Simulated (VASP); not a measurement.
# MgSnO2 (C2/c) in VASP: elastic constants with PBE

Aim: the elastic constants of MgSnO2 with PBE.

All numbers are computed with VASP 6.6.1; they aren't measurements. Logs are shortened: lines on timing, memory, paths and dates and some standing lists are left out, and cuts for length are marked.

## 1. The crystal as given

It takes space group C2/c (No. 15, monoclinic). The conventional cell has a = 7.801 Å, b = 7.565 Å, c = 5.563 Å, α = 90.00°, β = 127.15°, γ = 90.00°. Mg (site symmetry 2) has 4 O at 1.96 to 2.06 Å as nearest neighbours. Sn (site symmetry 2) has 4 O at 2.13 to 2.45 Å as nearest neighbours. O (site symmetry 1) is surrounded by 2 Mg at 1.96 to 2.06 Å and 1 Sn at 2.13 Å.

The cell was built by a generator and needn't be a form met in nature.

## 2. Elastic constants, PBE

The input, POSCAR:

```
MgSnO2
1.0
    3.9006110000     -3.7823000000      0.0000000000
    3.9006110000      3.7823000000      0.0000000000
   -3.3594880000      0.0000000000      4.4338140000
Mg Sn O
2 2 4
Direct
    0.5447560000      0.4552440000      0.2500000000
    0.4552440000      0.5447560000      0.7500000000
    0.8654460000      0.1345540000      0.7500000000
    0.1345540000      0.8654460000      0.2500000000
    0.2205120000      0.5287410000      0.9318340000
    0.4712590000      0.7794880000      0.5681660000
    0.5287410000      0.2205120000      0.4318340000
    0.7794880000      0.4712590000      0.0681660000
```

The input, INCAR.step1:

```
PREC = Accurate ; ENCUT = 520
EDIFF = 1E-8 ; ISMEAR = 0
SIGMA = 0.03 ; LREAL = F
LASPH = T ; NELM = 80
ALGO = Normal ; ISIF = 3
LWAVE = F ; LCHARG = F
GGA = PE ; KPAR = 8
IBRION = 2 ; NSW = 40
EDIFFG = -0.002
```

The input, INCAR.step2:

```
PREC = Accurate ; ENCUT = 520
EDIFF = 1E-8 ; ISMEAR = 0
SIGMA = 0.03 ; LREAL = F
LASPH = T ; NELM = 80
ALGO = Normal ; ISIF = 3
LWAVE = F ; LCHARG = F
GGA = PE ; KPAR = 8
IBRION = 6 ; NFREE = 2
POTIM = 0.015 ; NSW = 1
```

The input, KPOINTS:

```
Automatic mesh
0
Gamma
  4 4 4
```

Potentials or basis: VASP PAW PBE potentials, release 64 (Mg, Sn_d, O).

Started as:

```
cat potpaw_PBE.64/Mg/POTCAR potpaw_PBE.64/Sn_d/POTCAR potpaw_PBE.64/O/POTCAR > POTCAR
cp INCAR.step1 INCAR
mpirun -np 8 vasp_std > vasp.out
cp CONTCAR POSCAR
cp INCAR.step2 INCAR
mpirun -np 8 vasp_std > vasp.out
```

OUTCAR:

```text
PREC = Accurate
   ENCUT = 520
   EDIFF = 1E-8
   ISMEAR = 0
   LREAL = F
   LASPH = T
   NELM = 80
   ISIF = 3
   GGA = PE
   IBRION = 6
   NFREE = 2
   POTIM = 0.015
   NSW = 1

 ion  position               nearest neighbor table
   1  0.543  0.457  0.250-   7 1.97   8 1.97   5 2.06   6 2.06   2 2.86   2 2.86   4 3.11   3 3.44
                             3 3.44
   2  0.457  0.543  0.750-   5 1.97   6 1.97   7 2.06   8 2.06   1 2.86   1 2.86   3 3.11   4 3.44
                             4 3.44
   3  0.862  0.138  0.750-   7 2.13   8 2.13   5 2.46   6 2.46   2 3.11   1 3.44   1 3.44   4 3.50
                             4 3.50   4 3.59   4 3.59
   4  0.138  0.862  0.250-   5 2.13   6 2.13   7 2.46   8 2.46   1 3.11   2 3.44   2 3.44   3 3.50
                             3 3.50   3 3.59   3 3.59
   5  0.224  0.531  0.935-   2 1.97   1 2.06   4 2.13   3 2.46
   6  0.469  0.776  0.565-   2 1.97   1 2.06   4 2.13   3 2.46
   7  0.531  0.224  0.435-   1 1.97   2 2.06   3 2.13   4 2.46
   8  0.776  0.469  0.065-   1 1.97   2 2.06   3 2.13   4 2.46

  LATTYP: Found a base centered monoclinic cell.
 ALAT       =     7.7470309423
 B/A-ratio  =     0.9900084189
 C/A-ratio  =     0.7190770311
 COS(beta)  =    -0.5952741930

  Lattice vectors:

 A1 = (   3.8735055129,  -3.8348129271,   0.0087833168)
 A2 = (   3.8735055129,   3.8348129271,   0.0087833168)
 A3 = (  -3.3262424783,   0.0000000000,   4.4686623581)

Analysis of symmetry for initial positions (statically):
=====================================================================
 Subroutine PRICEL returns:
 Original cell was already a primitive cell.

 Routine SETGRP: Setting up the symmetry group for a
 base centered monoclinic supercell.

 Subroutine GETGRP returns: Found  4 space group operations
 (whereof  2 operations were pure point group operations)
 out of a pool of  4 trial point group operations.

[... 1279 lines left out ...]
  -------------------------------------------------------------------------------------
  Total        0.0706063     -0.0631092     -0.1458905     -0.0141315     -0.0004700     -0.0104080
  in kB        0.8506785     -0.7603520     -1.7577190     -0.1702589     -0.0056625     -0.1253971
  external PRESSURE =      -0.5557975 kB  Pullay stress =       0.0000000 kB
[... 23 lines left out ...]
  FREE ENERGIE OF THE ION-ELECTRON SYSTEM (eV)
  ---------------------------------------------------
  free  energy   TOTEN  =       -45.1409670804 eV

  energy  without entropy=      -45.1409670804  energy(sigma->0) =      -45.14096708

 INTERNAL STRAIN TENSORS FROM STRAINED CELLS
 ============================================

 INTERNAL STRAIN TENSOR FOR ION    1 for displacements in x,y,z  (eV/Angst):
          X           Y           Z          XY          YZ          ZX
  --------------------------------------------------------------------------------
  x     0.00000     0.00000     0.00000    -5.14315     3.98341    -0.00000
  y    -5.28520     7.72038     4.33446    -0.00006    -0.00003     3.44985
  z     0.00000     0.00000    -0.00000     1.68875     2.04635     0.00000

 INTERNAL STRAIN TENSORS FROM DISPLACED ATOMS
 ============================================

 INTERNAL STRAIN TENSOR FOR ION    1 for displacements in x,y,z  (eV/Angst):
          X           Y           Z          XY          YZ          ZX
  --------------------------------------------------------------------------------
  x     0.00000     0.00000     0.00000    -5.13846     3.97146     0.00000
  y    -5.28236     7.70230     4.31053     0.00000     0.00000     3.44915
  z     0.00000     0.00000     0.00000     1.67501     2.06391     0.00000

 INTERNAL STRAIN TENSOR FOR ION    8 for displacements in x,y,z  (eV/Angst):
          X           Y           Z          XY          YZ          ZX
  --------------------------------------------------------------------------------
  x    -3.07233    -1.71272     0.27222     2.32609    -1.13639     3.36292
  y     3.76866     0.33170    -0.72702    -3.02583    -6.94340    -0.16631
  z     4.18543    -5.15308   -10.42452    -0.92234    -0.06788    -0.58903

 Eigenvectors and eigenvalues of the dynamical matrix
 ----------------------------------------------------

   1 f  =   17.754515 THz   111.554907 2PiTHz  592.226867 cm-1    73.426740 meV
             X         Y         Z           dx          dy          dz
      3.041945 -0.326932  1.125949     0.331734   -0.000000   -0.240483
      1.378824  0.326932  3.360280    -0.331734    0.000000    0.240483
      1.378824 -2.779209  3.360280     0.019043   -0.000000   -0.031004
      3.041945  2.779209  1.125949    -0.019043    0.000000    0.031004
     -0.188178  1.177934  4.186236     0.262779   -0.283475   -0.126442
      2.945825  1.177934  2.534324     0.262779    0.283475   -0.126442
      1.474943 -1.177934  1.951905    -0.262779   -0.283475    0.126442
      4.608946 -1.177934  0.299993    -0.262779    0.283475    0.126442
[... 243 lines left out ...]
  24 f/i=    0.013226 THz     0.083102 2PiTHz    0.441176 cm-1     0.054699 meV
             X         Y         Z           dx          dy          dz
      3.041945 -0.326932  1.125949    -0.115341   -0.000000   -0.238555
      1.378824  0.326932  3.360280    -0.115341   -0.000000   -0.238555
      1.378824 -2.779209  3.360280    -0.250755   -0.000000   -0.523843
      3.041945  2.779209  1.125949    -0.250755   -0.000000   -0.523843
     -0.188178  1.177934  4.186236    -0.093543    0.000555   -0.193646
      2.945825  1.177934  2.534324    -0.093543   -0.000555   -0.193646
      1.474943 -1.177934  1.951905    -0.093543   -0.000555   -0.193646
      4.608946 -1.177934  0.299993    -0.093543    0.000555   -0.193646

--------------------------------------------------------------------------------------------------------

 ELASTIC MODULI CONTR FROM IONIC RELAXATION (kBar)
 Direction    XX          YY          ZZ          XY          YZ          ZX
 --------------------------------------------------------------------------------
 XX        -385.8179   -300.1264     57.4222     -0.0000      0.0000      9.6269
 YY        -300.1264  -1200.0801   -570.0192      0.0000      0.0000    -64.2597
 ZZ          57.4222   -570.0192   -614.0915      0.0000      0.0000      0.9334
 XY          -0.0000      0.0000      0.0000   -174.3017      8.9306     -0.0000
 YZ           0.0000      0.0000      0.0000      8.9306   -544.1611      0.0000
 ZX           9.6269    -64.2597      0.9334     -0.0000      0.0000    -84.2980
 --------------------------------------------------------------------------------

 TOTAL ELASTIC MODULI (kBar)
 Direction    XX          YY          ZZ          XY          YZ          ZX
 --------------------------------------------------------------------------------
 XX        1012.5934    273.4440    554.3803     -0.0000      0.0000   -198.7971
 YY         273.4440    549.5712     10.6269      0.0000      0.0000   -107.1714
 ZZ         554.3803     10.6269    795.4543      0.0000      0.0000   -168.2891
 XY          -0.0000      0.0000      0.0000    370.4303    -83.1789     -0.0000
 YZ           0.0000      0.0000      0.0000    -83.1789    126.9052      0.0000
 ZX        -198.7971   -107.1714   -168.2891     -0.0000      0.0000    437.4013
 --------------------------------------------------------------------------------
```

OUTCAR.step1:

```text
PREC = Accurate
   ENCUT = 520
   EDIFF = 1E-8
   ISMEAR = 0
   LREAL = F
   LASPH = T
   NELM = 80
   ISIF = 3
   GGA = PE
   IBRION = 2
   NSW = 40
   EDIFFG = -0.002
[... 442 lines left out ...]
 cond. band min:       5.2367579850   @ k =   0.5000   0.5000  -0.0000
 fundamental gap:      1.0996946920
 Fermi energy:         4.2768667210

 k-point     1 :       0.0000    0.0000    0.0000
  band No.  band energies     occupation
      1     -16.9271      2.00000
      2     -16.9059      2.00000
      3     -16.8285      2.00000
      4     -16.7888      2.00000
      5     -16.7466      2.00000
      6     -16.7241      2.00000
[... 888 lines left out ...]
  FREE ENERGIE OF THE ION-ELECTRON SYSTEM (eV)
  ---------------------------------------------------
  free  energy   TOTEN  =       -45.1401680765 eV

  energy  without entropy=      -45.1401680765  energy(sigma->0) =      -45.14016808

 reached required accuracy - stopping structural energy minimisation
```

OSZICAR.step1:

```text
N       E                     dE             d eps       ncg     rms          rms(c)
DAV:   1     0.648673627608E+03    0.64867E+03   -0.27729E+04  1665   0.216E+03
DAV:   2     0.608709964323E+02   -0.58780E+03   -0.57354E+03  1784   0.584E+02
DAV:   3    -0.473184619959E+02   -0.10819E+03   -0.10565E+03  1863   0.216E+02
[... 252 lines left out ...]
DAV:   3    -0.451401680204E+02    0.11281E-06   -0.32383E-07  2109   0.527E-03    0.137E-03
DAV:   4    -0.451401680305E+02   -0.10104E-07   -0.13246E-07  2201   0.361E-03    0.319E-04
DAV:   5    -0.451401680564E+02   -0.25895E-07   -0.37791E-08  1549   0.142E-03    0.176E-04
DAV:   6    -0.451401680717E+02   -0.15334E-07   -0.17403E-09   832   0.350E-04    0.893E-05
DAV:   7    -0.451401680765E+02   -0.47703E-08   -0.72265E-10   811   0.274E-04
  23 F= -.45140168E+02 E0= -.45140168E+02  d E =-.137063E-05
```

Wall time 16 min (8 MPI ranks of Intel Xeon Platinum 8488C (Sapphire Rapids), shared host); peak memory 0.52 GiB.

What came out:

| Quantity | Value |
| --- | --- |
| Relaxed volume | 16.62 Å³/atom |
| Relaxed cell | a = 5.451 Å, b = 5.451 Å, c = 5.571 Å, α = 115.03°, β = 115.03°, γ = 89.42° |
| Space group after relaxing (to 0.05 Å) | C2/c (No. 15) |
| Voigt bulk modulus | 45 GPa |
| Highest phonon frequency at Γ, LO-TO splitting left out | 592 cm⁻¹ |

The path:
```
step  energy change (eV)  largest force (eV/Å)  pressure (GPa)  volume (Å³)
   1              0.0000                0.0197            0.27       130.83
   2             -0.0006                0.0719           -0.06       131.35
   3             -0.0007                0.0777           -0.09       131.41
   4             -0.0013                0.0568           -0.09       131.59
   5             -0.0025                0.0479           -0.06       132.11
   6             -0.0019                0.1324            0.01       133.14
   7             -0.0027                0.0656           -0.03       132.47
   8             -0.0033                0.0404           -0.02       132.62
   9             -0.0036                0.0248           -0.01       132.82
  10             -0.0036                0.0264           -0.01       132.86
  11             -0.0037                0.0153            0.00       132.88
  12             -0.0038                0.0118            0.01       132.91
  13             -0.0037                0.0240            0.04       132.96
  14             -0.0038                0.0132            0.02       132.92
  15             -0.0039                0.0124           -0.02       132.97
  16             -0.0039                0.0121           -0.04       133.01
  17             -0.0040                0.0180           -0.09       133.08
  18             -0.0040                0.0118           -0.07       133.06
  19             -0.0041                0.0066            0.01       132.98
  20             -0.0041                0.0072            0.01       132.97
  21             -0.0041                0.0044            0.01       132.98
  22             -0.0041                0.0031            0.00       132.98
  23             -0.0041                0.0015            0.00       132.98
```

Final structure:
```
Mg Sn O
1.0
     3.87351   -3.83481    0.00878
     3.87351    3.83481    0.00878
    -3.32624    0.00000    4.46866
Mg Sn O
2 2 4
Direct
  0.54263 0.45737 0.25000
  0.45737 0.54263 0.75000
  0.86237 0.13763 0.75000
  0.13763 0.86237 0.25000
  0.22371 0.53088 0.93532
  0.46912 0.77629 0.56468
  0.53088 0.22371 0.43532
  0.77629 0.46912 0.06468
```

Phonon frequencies in cm⁻¹ (negative: imaginary):
```csv
q point,frequencies
"(0.000, 0.000, 0.000)",0 0 0 49 98 114 167 174 175 259 262 283 314 320 322 332 334 408 421 438 514 539 582 592
```

Elastic tensor in Voigt notation (GPa, in the Cartesian axes of the cell as first typed):
```
101  27  55   0 -20   0
 27  55   1   0 -11   0
 55   1  80   0 -17   0
  0   0   0  13   0  -8
-20 -11 -17   0  44   0
  0   0   0  -8   0  37
```

Clamped-ion elastic tensor (GPa):
```
140  57  50   0 -21   0
 57 175  58   0  -4   0
 50  58 141   0 -17   0
  0   0   0  67   0  -9
-21  -4 -17   0  52   0
  0   0   0  -9   0  54
```

Pressure term: the cell is under a pressure of 0.01 GPa, the mean of the first three numbers on OUTCAR's first "in kB" line. That line isn't among those quoted here. By the convention of its IBRION = 6 tables, VASP leaves the pressure out of the nine constants of the upper-left block (C11, C12, …, C33). The slopes of stress against strain, which give the moduli and decide stability, include it. So 0.01 GPa was added to those nine, and the others, such as C44, are unchanged. The table in the OUTCAR excerpt is as VASP printed it.
